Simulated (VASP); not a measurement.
A convergence study with VASP on CdTe (zinc blende): a few settings are varied, all else stays as given below, so the limit is that of these other settings.

```
CdTe
1.0
    0.00000     3.24000     3.24000
    3.24000     0.00000     3.24000
    3.24000     3.24000     0.00000
Cd Te
1 1
Cartesian
  0.00000   0.00000   0.00000
  1.62000   1.62000   1.62000
```

Level of theory: LDA (Ceperley-Alder, Perdew-Zunger), VASP's LDA PAW potentials (set 64) (plane waves; VASP 6.6.1). The last row used: 550 eV cut-off, 14×14×14 Γ-centred mesh, second-order Methfessel-Paxton smearing of 0.40 eV, potentials Cd Te.

```json
[
 {"setting": "ISMEAR = -1, SIGMA = 0.01, 4×4×4 mesh", "E (eV/atom)": "-2.9872", "pressure (GPa)": "-0.96", "irreducible k-points": "8"},
 {"setting": "ISMEAR = -1, SIGMA = 0.1, 4×4×4 mesh", "E (eV/atom)": "-2.9868", "pressure (GPa)": "-0.94", "irreducible k-points": "8"},
 {"setting": "ISMEAR = 0, SIGMA = 0.01, 4×4×4 mesh", "E (eV/atom)": "-2.9872", "pressure (GPa)": "-0.96", "irreducible k-points": "8"},
 {"setting": "ISMEAR = 0, SIGMA = 0.2, 4×4×4 mesh", "E (eV/atom)": "-2.9870", "pressure (GPa)": "(withheld)", "irreducible k-points": "8"},
 {"setting": "ISMEAR = 1, SIGMA = 0.05, 4×4×4 mesh", "E (eV/atom)": "-2.9871", "pressure (GPa)": "-0.96", "irreducible k-points": "8"},
 {"setting": "ISMEAR = 1, SIGMA = 0.2, 4×4×4 mesh", "E (eV/atom)": "-2.9870", "pressure (GPa)": "-0.97", "irreducible k-points": "8"},
 {"setting": "ISMEAR = 2, SIGMA = 0.05, 4×4×4 mesh", "E (eV/atom)": "-2.9871", "pressure (GPa)": "-0.96", "irreducible k-points": "8"},
 {"setting": "ISMEAR = 2, SIGMA = 0.2, 4×4×4 mesh", "E (eV/atom)": "-2.9870", "pressure (GPa)": "-0.96", "irreducible k-points": "8"},
 {"setting": "ISMEAR = -1, SIGMA = 0.01, 8×8×8 mesh", "E (eV/atom)": "-3.0221", "pressure (GPa)": "-1.20", "irreducible k-points": "29"},
 {"setting": "ISMEAR = -1, SIGMA = 0.2, 8×8×8 mesh", "E (eV/atom)": "-3.0214", "pressure (GPa)": "-1.17", "irreducible k-points": "29"},
 {"setting": "ISMEAR = 0, SIGMA = 0.01, 8×8×8 mesh", "E (eV/atom)": "-3.0221", "pressure (GPa)": "-1.20", "irreducible k-points": "29"},
 {"setting": "ISMEAR = 0, SIGMA = 0.4, 8×8×8 mesh", "E (eV/atom)": "(withheld)", "pressure (GPa)": "(withheld)", "irreducible k-points": "29"},
 {"setting": "ISMEAR = 1, SIGMA = 0.05, 8×8×8 mesh", "E (eV/atom)": "-3.0221", "pressure (GPa)": "-1.20", "irreducible k-points": "29"},
 {"setting": "ISMEAR = 1, SIGMA = 0.4, 8×8×8 mesh", "E (eV/atom)": "-3.0220", "pressure (GPa)": "-1.22", "irreducible k-points": "29"},
 {"setting": "ISMEAR = 2, SIGMA = 0.05, 8×8×8 mesh", "E (eV/atom)": "-3.0221", "pressure (GPa)": "-1.20", "irreducible k-points": "29"},
 {"setting": "ISMEAR = 2, SIGMA = 0.4, 8×8×8 mesh", "E (eV/atom)": "-3.0218", "pressure (GPa)": "-1.20", "irreducible k-points": "29"},
 {"setting": "ISMEAR = -1, SIGMA = 0.05, 14×14×14 mesh", "E (eV/atom)": "-3.0227", "pressure (GPa)": "-1.20", "irreducible k-points": "104"},
 {"setting": "ISMEAR = -1, SIGMA = 0.2, 14×14×14 mesh", "E (eV/atom)": "-3.0220", "pressure (GPa)": "-1.18", "irreducible k-points": "104"},
 {"setting": "ISMEAR = 0, SIGMA = 0.1, 14×14×14 mesh", "E (eV/atom)": "-3.0227", "pressure (GPa)": "-1.20", "irreducible k-points": "104"},
 {"setting": "ISMEAR = 0, SIGMA = 0.4, 14×14×14 mesh", "E (eV/atom)": "-3.0226", "pressure (GPa)": "-1.20", "irreducible k-points": "104"},
 {"setting": "ISMEAR = 1, SIGMA = 0.1, 14×14×14 mesh", "E (eV/atom)": "-3.0227", "pressure (GPa)": "-1.20", "irreducible k-points": "104"},
 {"setting": "ISMEAR = 1, SIGMA = 0.4, 14×14×14 mesh", "E (eV/atom)": "-3.0227", "pressure (GPa)": "-1.23", "irreducible k-points": "104"},
 {"setting": "ISMEAR = 2, SIGMA = 0.1, 14×14×14 mesh", "E (eV/atom)": "-3.0227", "pressure (GPa)": "-1.20", "irreducible k-points": "104"},
 {"setting": "ISMEAR = 2, SIGMA = 0.4, 14×14×14 mesh", "E (eV/atom)": "-3.0226", "pressure (GPa)": "-1.21", "irreducible k-points": "104"}
]
```

Q: Fill in the missing entries.

A: 
- ISMEAR = 0, SIGMA = 0.2, 4×4×4 mesh, pressure (GPa): -0.95
- ISMEAR = 0, SIGMA = 0.4, 8×8×8 mesh, E (eV/atom): -3.0219
- ISMEAR = 0, SIGMA = 0.4, 8×8×8 mesh, pressure (GPa): -1.19

Left out are rungs that failed or repeat a setting and relaxations that didn't move; long series are thinned to 24 rows.

The compound is CdTe in the zinc blende structure. The cell was not relaxed at this level.
